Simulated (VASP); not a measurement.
Calculation: LDA (Ceperley-Alder, Perdew-Zunger), VASP's LDA PAW potentials (set 64) (plane waves; VASP).

Gaps are without spin-orbit coupling.

Question: Order these relaxed crystals by band gap, smallest first: C, C2/m (12) (graphite with ABC stacking); PbF2, Fm-3m (225); BaHfO3, Pm-3m (221); AgCl, Fm-3m (225).

Answer: C, C2/m (12) (no gap: a semimetal, whose bands cross close to the zone's corner lines, where a coarse k-mesh can show a false gap), AgCl, Fm-3m (225) (0.65 eV), BaHfO3, Pm-3m (221) (3.47 eV), PbF2, Fm-3m (225) (4.20 eV)
